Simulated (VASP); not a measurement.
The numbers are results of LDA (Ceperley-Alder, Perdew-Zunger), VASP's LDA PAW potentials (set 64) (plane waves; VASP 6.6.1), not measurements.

VASP input:

POSCAR:
```
GaN
1.0
  3.2516676531   0.0000000000   0.0000000000
  0.0000000000   3.2516676531   0.0000000000
  0.0000000000   0.0000000000   4.3067269654
Ga N
2 2
Cartesian
  0.0000000000   0.0000000000   0.0000000000
  1.6258338266   1.6258338266   2.1533634827
  1.6258338266   0.0000000000   1.0766817414
  0.0000000000   1.6258338266   3.2300452241
```

KPOINTS:
```
Automatic mesh
0
gamma
  7 7 5
0 0 0
```

**INCAR**
```
SYSTEM = GaN
PREC = Accurate
ENCUT = 620
EDIFF = 1E-6
NELM = 100
ALGO = Normal
LREAL = .FALSE.
LASPH = .TRUE.
ISMEAR = 0
SIGMA = 0.05
LMAXMIX = 4
LWAVE = .FALSE.
LCHARG = .FALSE.
IBRION = 2
ISIF = 3
NSW = 30
EDIFFG = -0.01
LATTICE_CONSTRAINTS = .FALSE. .FALSE. .TRUE.
```

POTCAR, in this order: Ga_d N (LDA.64 set). Program: vasp_std.

Output of the run:

**OSZICAR**
```
       N       E                     dE             d eps       ncg     rms          rms(c)
DAV:   1     0.283945167483E+03    0.28395E+03   -0.20745E+04  1408   0.334E+03
DAV:   2     0.563085606006E+01   -0.27831E+03   -0.26956E+03  1420   0.558E+02
DAV:   3    -0.304589152776E+02   -0.36090E+02   -0.35565E+02  1530   0.159E+02
DAV:   4    -0.318379251114E+02   -0.13790E+01   -0.13758E+01  1798   0.330E+01
DAV:   5    -0.318636259035E+02   -0.25701E-01   -0.25693E-01  1526   0.396E+00    0.106E+01
DAV:   6    -0.278461977695E+02    0.40174E+01   -0.15362E+01  2406   0.588E+01    0.316E+00
DAV:   7    -0.278852816518E+02   -0.39084E-01   -0.14270E+00  1422   0.990E+00    0.253E+00
DAV:   8    -0.278498216319E+02    0.35460E-01   -0.34553E-01  2238   0.742E+00    0.106E+00
DAV:   9    -0.278248920795E+02    0.24930E-01   -0.11510E-01  2256   0.555E+00    0.323E-01
DAV:  10    -0.278260153575E+02   -0.11233E-02   -0.62522E-03  1602   0.847E-01    0.138E-01
DAV:  11    -0.278255232958E+02    0.49206E-03   -0.25013E-03  2138   0.949E-01    0.337E-02
DAV:  12    -0.278255501098E+02   -0.26814E-04   -0.27254E-04  1380   0.119E-01    0.386E-02
DAV:  13    -0.278255807541E+02   -0.30644E-04   -0.45308E-05  1952   0.823E-02    0.710E-02
DAV:  14    -0.278255430851E+02    0.37669E-04   -0.30480E-04  2242   0.236E-01    0.284E-02
DAV:  15    -0.278255456411E+02   -0.25560E-05   -0.18306E-05  1418   0.337E-02    0.291E-02
DAV:  16    -0.278255417294E+02    0.39117E-05   -0.36880E-06  1404   0.269E-02    0.184E-02
DAV:  17    -0.278255393962E+02    0.23332E-05   -0.66870E-06  1650   0.282E-02    0.473E-03
DAV:  18    -0.278255393693E+02    0.26925E-07   -0.19172E-06   918   0.108E-02
   1 F= -.27825539E+02 E0= -.27825539E+02  d E =-.278255E+02
```

OUTCAR:
```
------------------------ aborting loop because EDIFF is reached ----------------------------------------
  FORCE on cell =-STRESS in cart. coord.  units (eV):
  Direction    XX          YY          ZZ          XY          YZ          ZX
  --------------------------------------------------------------------------------------
  Total       -2.1260859     -2.1260859     -0.0121331      0.0000000      0.0000000     -0.0000000
  in kB      -74.8051945    -74.8051945     -0.4268959      0.0000000      0.0000000     -0.0000000
  external PRESSURE =     -50.0124283 kB  Pullay stress =       0.0000000 kB
  volume of cell :       45.54
      direct lattice vectors                 reciprocal lattice vectors
     3.251667653  0.000000000  0.000000000     0.307534504  0.000000000  0.000000000
     0.000000000  3.251667653  0.000000000     0.000000000  0.307534504  0.000000000
     0.000000000  0.000000000  4.306726965     0.000000000  0.000000000  0.232194891
  FREE ENERGIE OF THE ION-ELECTRON SYSTEM (eV)
  ---------------------------------------------------
  free  energy   TOTEN  =       -27.8255393693 eV

  energy  without entropy=      -27.8255393693  energy(sigma->0) =      -27.82553937

 reached required accuracy - stopping structural energy minimisation
```
(Selected blocks of OUTCAR.)

The compound is GaN in the zinc blende structure, a metastable form; wurtzite is the usual one. This cell is a film held at an in-plane strain of +3 % and +3 %.
